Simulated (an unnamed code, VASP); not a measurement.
## Mo2SeS3 (2H-MoSSe under 2H-MoS2, AA') in two plane-wave programs

Wanted: the spread between two codes on one cell, functional and k mesh. Of the first pair: The structure shown is the start of the unnamed-code relaxation below; VASP solves that cell, so the two are compared at the walk's first step.

Program: the unnamed code. Level of theory: plane waves, with VASP 6.6.1 beside it; PBE with D3(BJ). Results are calculated unless marked as measured.

## 1. The starting structure

The cell holds 6 atoms: 1 Se, 2 Mo and 3 S. Cell: a = 3.215 Å, b = 3.215 Å, c = 50.356 Å, α = 90.0°, β = 90.0°, γ = 120.0°. Vacuum lies along c.

## 2. The unnamed code: relaxation, PBE with D3(BJ)

The unnamed code runs on its default PAW (the set named soft_2) files.

The two programs are compared at the cell with which this relaxation starts, whose forces are those of its first step.

Input file input.yaml:

```yaml
crystal:
  lattice:
    - [3.215, 0.0, 0.0]
    - [-1.6075, 2.7842716732, 0.0]
    - [0.0, 0.0, 50.3556691141]
  atoms:
    - { symbol: Se, position: [0.3333333333, 0.6666666667, 0.4041253022] }
    - { symbol: Mo, position: [0.0, 0.0, 0.4400383483] }
    - { symbol: S, position: [0.3333333333, 0.6666666667, 0.4715074151] }
    - { symbol: S, position: [0.0, 0.0, 0.5310836267] }
    - { symbol: Mo, position: [0.3333333333, 0.6666666667, 0.5634791623] }
    - { symbol: S, position: [0.0, 0.0, 0.5958746978] }
  periodic: [true, true, false]
kpoints:
  mp_grid: { grid: [12, 12, 1] }
hamiltonian:
  xc: pbe
  dispersion: d3bj
scf:
  occupations: { method: fermi_dirac, width: 0.05 }
  convergence: { dr2_threshold: 1.0e-09 }
relax:
  f_tol: 0.004
  max_steps: 90
  cell: {}
output:
  write_potential: true
  write_density: true
  volumetric_format: npy
```

On the command line:

```
> dft run input.yaml --threads 2 --pin off --max-ram 3072MiB --backend cpu --events-out ev --progress --plain --runs-dir out
```

Numbers of over 12 decimals in the logs are rounded to 6 here.

Output:

```text
Warning: relax.cell: scf.convergence.dr2_threshold = 1e-9 eV is looser than the 1.55301476631e-10 eV advised for a relaxation that steers and ends on the stress (1e-10 eV for each atom of the cell: 6, times the square of relax.cell.stress_2d_tol = 0.05 N/m over 19.7 Å (the atoms' height at the walk's start and 5 Å past either face), 2.544e-2 GPa, over a crystal's default 0.05). What an SCF threshold leaves in a stress goes as its square root, and in the free energy as the threshold itself, and one threshold admits the most on a small cell: [figures from the program's tests cut] Set scf.convergence.dr2_threshold to 1.55301476631e-10 eV or tighter. [rest of the remark cut]
Engine: dft, x86_64-unknown-linux-gnu
Pseudopotentials: kind: paw
Pseudopotential: Se, paw, valence charge 16, recommended cutoff 420 eV (normal), Se.paw
Pseudopotential: Mo, paw, valence charge 14, recommended cutoff 420 eV (normal), Mo.paw
Pseudopotential: S, paw, valence charge 6, recommended cutoff 420 eV (normal), S.paw
Functional definition: PBE
  parameter kappa = 0.804
  parameter beta = 0.066725
  exchange = pbe_x(kappa = kappa, mu = beta*pi^2/3)
  correlation = pbe_c(beta = beta)
Crystal: 6 atoms, lattice volume = 450.755 Å³
Basis set: ecut = 420 eV, 8977 PW (Γ), exchange–correlation on 48×48×720 points (8 copies of the dense FFT grid, shifted against one another)
Bands: 38, of which v1, the nominal top of the filled ones, is band 31 counted from 1 (30 counted from 0)
Symmetry: 6 space group operations
Space group: P3m1 (ITA 156), of the structure as read, at distance tolerance 7.7e-5 Å
k-points: 19 of 144 (time reversal used)
Non-local potential: Se, projectors of the file, l = 0: 2, l = 1: 2, l = 2: 3, l = 3: 1
Non-local potential: Mo, projectors of the file, l = 0: 3, l = 1: 2, l = 2: 2, l = 3: 1
Non-local potential: S, projectors of the file, l = 0: 2, l = 1: 2, l = 2: 2
PAW form: soft (Blöchl's): semilocal exchange-correlation on the pseudo side does not see the compensation charge
PAW one-centre angular grid: Se, 590 points (default); XC on 64 Gauss nodes
PAW one-centre angular grid: Mo, 590 points (default); XC on 64 Gauss nodes
PAW one-centre angular grid: S, 110 points (default); XC on 64 Gauss nodes
Initial density: superposition of atomic densities (neutral atoms: chi_scale 0, normalization atom), corrected by the library's trained network
Initial wavefunctions: pseudopotential atomic-orbital guess
Functional: x = pbe(κ = 0.804, μ = 0.219515), c = pbe(β = 0.066725)
SCF iter   1: F=—  HF=-18094.284381 eV  |F-HF|=—  |Δ(HF+E_count)|=         —  Δρ=3.80e-3  dr2=5.16e-1  ethr=1.77e-3  ⟨swp⟩=15.3  Hψ=5024  notcnv=0
preconditioner: auto → Resta (q_TF=auto, 1.960 Å⁻¹)  ε∞=3.0  [insulator: Δε(μ)=0.859 eV  Ē_g=7.507 eV  σ=0.050 eV  W_gap=1.00  n_scr=30 (ndim 8)  ℏωp=10.5 eV  f_vac=0.733  D(μ)=0.00/eV (n_scr^D=0)  ε∞_Penn≈3.0  vacuum switching on, ρ_ref=4.1e-3 e/Å³]
SCF iter   2: F=—  HF=-18094.347385 eV  |F-HF|=—  |Δ(HF+E_count)|=   6.30e-2  Δρ=5.26e-3  dr2=1.22e0  ethr=8.32e-4  ⟨swp⟩=3.9  Hψ=1350  notcnv=0  defer=15  recentre
SCF iter   3: F=—  HF=-18094.255450 eV  |F-HF|=—  |Δ(HF+E_count)|=   9.19e-2  Δρ=1.62e-3  dr2=9.93e-3  ethr=8.32e-4  ⟨swp⟩=3.8  Hψ=1649  notcnv=0  defer=16
SCF iter   4: F=—  HF=-18094.261898 eV  |F-HF|=—  |Δ(HF+E_count)|=   6.45e-3  Δρ=8.43e-4  dr2=1.48e-2  ethr=1.60e-5  ⟨swp⟩=3.7  Hψ=1729  notcnv=0  defer=16
SCF iter   5: F=—  HF=-18094.261133 eV  |F-HF|=—  |Δ(HF+E_count)|=   7.65e-4  Δρ=1.96e-4  dr2=6.34e-4  ethr=1.60e-5  ⟨swp⟩=2.5  Hψ=943  notcnv=0  defer=16
SCF iter   6: F=—  HF=-18094.261078 eV  |F-HF|=—  |Δ(HF+E_count)|=   5.50e-5  Δρ=1.12e-4  dr2=1.16e-4  ethr=1.02e-6  ⟨swp⟩=3.3  Hψ=1395  notcnv=0  defer=16
SCF iter   7: F=—  HF=-18094.261075 eV  |F-HF|=—  |Δ(HF+E_count)|=   2.94e-6  Δρ=8.22e-5  dr2=1.07e-4  ethr=1.88e-7  ⟨swp⟩=2.9  Hψ=1438  notcnv=0  defer=16
SCF iter   8: F=—  HF=-18094.261061 eV  |F-HF|=—  |Δ(HF+E_count)|=   1.34e-5  Δρ=1.65e-5  dr2=1.71e-6  ethr=1.72e-7  ⟨swp⟩=2.4  Hψ=981  notcnv=0  defer=16
SCF iter   9: F=—  HF=-18094.260904 eV  |F-HF|=—  |Δ(HF+E_count)|=   1.57e-4  Δρ=1.16e-5  dr2=1.24e-6  ethr=2.76e-9  ⟨swp⟩=3.6  Hψ=1729  notcnv=0  defer=16
SCF iter  10: F=—  HF=-18094.260904 eV  |F-HF|=—  |Δ(HF+E_count)|=   1.89e-8  Δρ=5.51e-6  dr2=3.33e-7  ethr=2.01e-9  ⟨swp⟩=3.4  Hψ=1348  notcnv=0  defer=16
[...]
SCF iter  13: F=-18094.506003 eV  HF=-18094.506003 eV  |F-HF|=5.53e-10  |Δ(HF+E_count)|=  8.37e-11  Δρ=1.01e-7  dr2=3.67e-11  ethr=1.61e-12  ⟨swp⟩=10.4  Hψ=4695  notcnv=0
SCF 6 converged in 13 iterations: F = -18094.506003 eV  dr2 = 3.67e-11
relax step   6: F+E_penalty+E_count = -18094.50600319 eV  Δ(F+E_penalty+E_count) = -2.408e-4 eV  max|allowed force component| = 5.597e-3 eV/Å  Δτ_max = 0.0200 Å  P = +0.002 N/m  Ω = 441.717 Å³  energy of the carried Pulay correction = +2.446e-4 eV  fix = [c, alpha, beta]  reactions: c +0.000 N/m  (13 SCF iters, accepted)
[...]
relax step   7: F+E_penalty+E_count = -18094.50601960 eV  Δ(F+E_penalty+E_count) = -1.641e-5 eV  max|allowed force component| = 3.584e-3 eV/Å  Δτ_max = 0.0036 Å  P = +0.007 N/m  Ω = 441.745 Å³  energy of the carried Pulay correction = +2.439e-4 eV  fix = [c, alpha, beta]  reactions: c +0.000 N/m  (10 SCF iters, accepted)
[...]
relax step   8: F+E_penalty+E_count = -18094.50576050 eV  Δ(F+E_penalty+E_count) = +2.591e-4 eV  max|allowed force component| = 3.626e-3 eV/Å  Δτ_max = 0.0000 Å  P = +0.009 N/m  Ω = 441.745 Å³  fix = [c, alpha, beta]  reactions: c +0.000 N/m  stress off target by 8.93e-3 N/m on what of the cell is left free  SCF on the basis re-selected at this cell (its energy is not comparable with the rows above)  (5 SCF iters)
basis re-selected at this cell: Δ(F+E_penalty+E_count) = +2.591e-4 eV, ΔP = +0.002 N/m vs the last step (what re-selecting the basis moved, of the pressure what is left beyond the Pulay correction that the steps carried, after the strain that the cell walked since its last selection, with what the two solves' SCF thresholds leave and, on support functions, any second-order correction that the steps lacked; it is no m [...]
SCF converged after 5 iterations
Free energy (F): -18094.505761 eV
Harris-Foulkes:  -18094.505761 eV  (|F-HF|=3.46e-10)
Internal energy: -18094.505758 eV  (E = F + TS)
E sigma→0 (E₀):  -18094.505759 eV
Entropy (-TS):   -0.000002 eV (-0.000 meV/atom)
Fermi energy:    -4.534512 eV
--- Per-component energies (eV) ---
  E_band       = -1662.802836
  E_kinetic    = 1325.019929
  E_local      = -348350.144718  (includes V_loc(G=0)·N_el)
  E_nonlocal   = -225.249773
  E_hartree    = 173246.131427
  E_xc         = -764.694967
  E_vxc        = -821.523949  (∫ρ·V_xc dr)
  E_paw        = -10114.334715  (= ΣΔE_a)
  E_vpaw       = -83.165496  (= ΣTr[D̂ρ^β])
  E_aug_tail   = -0.000509  (compensation charges beyond the density's cutoff)
  E_ewald      = 166791.066927
  E_disp       = -2.299360  (pairwise vdW)
  E_smearing   = -0.000002  (= −TS)
  E_closure    = 0.000000  (closes the sum)
  Σ components = -18094.505761   (vs F -18094.505761, Δ=0.00e0)
--- Forces (eV/Å), atoms counted from 1 ---
  atom   1  Se     0.00000000    -0.00000000    -0.00064305
  atom   2  Mo     0.00000000     0.00000000    -0.00135692
  atom   3  S      0.00000000    -0.00000000     0.00150894
  atom   4  S      0.00000000     0.00000000    -0.00249036
  atom   5  Mo     0.00000000     0.00000000    -0.00064321
  atom   6  S      0.00000000     0.00000000     0.00362657
  max |Σ_I F_I| component: 1.96e-6 eV/Å
--- 2D stress c σ (N/m, compression-positive) ---
        0.008932       0.000000      -0.000000
       -0.000000       0.008932      -0.000000
       -0.000000      -0.000000       0.000000
  P = ½ c Tr σ = 0.0089 N/m
--- Band table (eV; the first three rows and the last of 19) ---
  k-point 0: bands = [... 27 lower, -6.6468, -6.6468, -5.8730, -4.9858, -2.8130, -2.8130, -2.6584, -2.6584, ... 3 higher]
  k-point 1: bands = [... 27 lower, -6.7484, -6.6094, -5.8714, -5.1498, -2.9281, -2.8087, -2.7740, -2.7149, ... 3 higher]
  k-point 2: bands = [... 27 lower, -6.8116, -6.5958, -5.9844, -5.6605, -3.4419, -3.1792, -3.0034, -2.9752, ... 3 higher]
  k-point 18: bands = [... 27 lower, -7.7475, -7.6461, -5.6298, -5.5490, -3.9143, -3.7861, -3.0192, -2.3462, ... 3 higher]
  the weakly bound empty levels are not read free of the cell's end (no_gap_told)
--- Relaxed structure (7 steps of the walk, 7 accepted, 1 SCFs on fresh bases) ---
  F+E_penalty+E_count = -18094.50576050 eV   max|allowed force component| = 3.626e-3 eV/Å   (the final SCF, on the basis selected at the relaxed cell)
  cell:  # Å, volume = 441.7445 Å³
    - [3.182703, 0, 0]
    - [-1.591351, 2.756302, 0]
    - [0, 0, 50.3556691141]
  atoms:
    - { symbol: Se, position: [0.333333, 0.666667, 0.407664] }
    - { symbol: Mo, position: [2.6978357054746108e-18, -3.5798753915387813e-17, 0.441844] }
    - { symbol: S, position: [0.333333, 0.666667, 0.472482] }
    - { symbol: S, position: [-9.13828072645089e-19, -3.741684601520584e-17, 0.530472] }
    - { symbol: Mo, position: [0.333333, 0.666667, 0.561363] }
    - { symbol: S, position: [-5.364731370734722e-18, -3.9410932925323035e-17, 0.592284] }
```

The job ended after 7 min (2 threads of Intel Xeon at 2.50GHz (Skylake/Cascade Lake), shared host; peak memory 0.81 GiB).

In the SCF lines HF is the Harris–Foulkes energy and dr2 the Hartree energy of the density residual, in eV; the loop may stop once dr2 is under the threshold and the program's other checks hold. Hψ counts applications of the Hamiltonian.

## 3. VASP: single point, PBE with D3(BJ), start cell, pair 1

The same cell, functional, mesh and smearing now go to VASP, with its own data sets.

Lines of VASP's logs that name or quote its potential files are left out.

Input file INCAR:

```
SYSTEM = Mo2SeS3
PREC = Accurate
ENCUT = 400
EDIFF = 1E-06
NELM = 120
ISMEAR = -1
SIGMA = 0.05
LREAL = .FALSE.
ALGO = Normal
GGA = PE
IVDW = 12
NBANDS = 32
LASPH = .TRUE.
LORBIT = 11
LWAVE = .FALSE.
LCHARG = .FALSE.
ISIF = 2
LDIPOL = .TRUE.
IDIPOL = 3
DIPOL = 0.5 0.5 0.501
LVHAR = .TRUE.
GGA_COMPAT = .FALSE.
EFERMI = MIDGAP
NELMDL = -8
KPAR = 2
```

Input file POSCAR:

```
Mo2SeS3
1.0
    3.2150000000      0.0000000000      0.0000000000
   -1.6075000000      2.7842720000      0.0000000000
    0.0000000000      0.0000000000     50.3556690000
Se Mo S
1 2 3
Direct
    0.3333332735      0.6666665469      0.4041253032
    0.0000000000      0.0000000000      0.4400383401
    0.3333332735      0.6666665469      0.5634791586
    0.3333332735      0.6666665469      0.4715074086
    0.0000000000      0.0000000000      0.5310836204
    0.0000000000      0.0000000000      0.5958746968
```

Input file KPOINTS:

```
Automatic mesh
0
Gamma
12 12 1
0 0 0
```

PAW data sets: Se, Mo_sv and S (PBE family, release 64).

On the command line:

```
> mpirun -np 2 vasp_std
```

Output:

```text
[banner, memory and clock lines left out]
running    2 mpi-ranks, on    1 nodes
 distrk:  each k-point on    1 cores,    2 groups
 distr:  one band on    1 cores,    1 groups

 POSCAR found type information on POSCAR SeMoS
 POSCAR found :  3 types and       6 ions
 LDA part: xc-table for (Slater+PW92), standard interpolation
|                                                                             |
|           W    W    AA    RRRRR   N    N  II  N    N   GGGG   !!!           |
|           W    W   A  A   R    R  NN   N  II  NN   N  G    G  !!!           |
|           W    W  A    A  R    R  N N  N  II  N N  N  G       !!!           |
|           W WW W  AAAAAA  RRRRR   N  N N  II  N  N N  G  GGG   !            |
|           WW  WW  A    A  R   R   N   NN  II  N   NN  G    G                |
|           W    W  A    A  R    R  N    N  II  N    N   GGGG   !!!           |
|                                                                             |
|     One of the lattice vectors is very long (>50 A), but AMIN is rather     |
|     large. This can spoil convergence since charge sloshing might occur     |
|     along the long lattice vector. If problems with convergence are         |
|     observed, try to decrease AMIN to a smaller value (e.g. 0.01).          |
|     Note: This warning only applies if the self-consistency cycle is        |
|     used.                                                                   |
|                                                                             |

 POSCAR, INCAR and KPOINTS ok, starting setup
 FFT: planning ... GRIDC
 FFT: planning ... GRID_SOFT
 FFT: planning ... GRID
 WAVECAR not read
 entering main loop
       N       E                     dE             d eps       ncg     rms          rms(c)
DAV:   1     0.410043317791E+03    0.41004E+03   -0.22609E+04  1560   0.102E+03
DAV:   2    -0.429660197250E+01   -0.41434E+03   -0.40739E+03  1696   0.268E+02
DAV:   3    -0.444536652988E+02   -0.40157E+02   -0.39886E+02  1512   0.801E+01
DAV:   4    -0.454225350073E+02   -0.96887E+00   -0.96343E+00  1536   0.136E+01
DAV:   5    -0.454542459129E+02   -0.31711E-01   -0.31679E-01  1608   0.223E+00
DAV:   6    -0.454551643414E+02   -0.91843E-03   -0.91811E-03  1576   0.383E-01
DAV:   7    -0.454552110459E+02   -0.46705E-04   -0.46700E-04  1696   0.717E-02
DAV:   8    -0.454552117089E+02   -0.66294E-06   -0.66290E-06  1336   0.754E-03    0.277E+01
DAV:   9    -0.435999530129E+02    0.18553E+01   -0.22782E+01  1304   0.249E+01    0.116E+01
DAV:  10    -0.431686488888E+02    0.43130E+00   -0.15238E+01  1376   0.188E+01    0.760E+00
DAV:  11    -0.425053106619E+02    0.66334E+00   -0.28194E+00  1448   0.887E+00    0.283E+00
DAV:  12    -0.425222434268E+02   -0.16933E-01   -0.28766E-01  1584   0.281E+00    0.158E+00
DAV:  13    -0.424989455437E+02    0.23298E-01   -0.10427E-01  1456   0.172E+00    0.583E-01
DAV:  14    -0.424977811298E+02    0.11644E-02   -0.18596E-02  1560   0.654E-01    0.353E-01
[...]
DAV:  23    -0.424970761125E+02   -0.55964E-04   -0.17285E-06  1016   0.418E-03    0.186E-03
DAV:  24    -0.424971108847E+02   -0.34772E-04   -0.10442E-06  1032   0.222E-03    0.235E-03
DAV:  25    -0.424971237478E+02   -0.12863E-04   -0.18993E-07   840   0.133E-03    0.175E-03
DAV:  26    -0.424971388183E+02   -0.15070E-04   -0.42824E-07   952   0.150E-03    0.682E-04
DAV:  27    -0.424971430550E+02   -0.42368E-05   -0.85924E-08   848   0.787E-04    0.355E-04
DAV:  28    -0.424971456656E+02   -0.26106E-05   -0.68634E-08   816   0.538E-04    0.314E-04
DAV:  29    -0.424971467105E+02   -0.10449E-05   -0.20921E-08   768   0.361E-04    0.228E-04
DAV:  30    -0.424971470188E+02   -0.30826E-06   -0.65063E-09   728   0.219E-04
   1 F= -.44690993E+02 E0= -.44690992E+02  d E =-.183172E-05
```

[end of part 1 of 2]

[Lines on the potential files, build, host, timing and source positions are cut from VASP's logs without a mark.]

[Logs are printed without paths, hosts, clocks, repeated set-up lines and the standing remarks that a program may print on its own settings, such as how far it seeks lower states.]

[Hosts, paths, dates, database ids (printed as entryN), source tags and the programs' standing remarks are cut or masked in the printed files.]

[VASP runs that did not converge can be left out without a line of their own.]
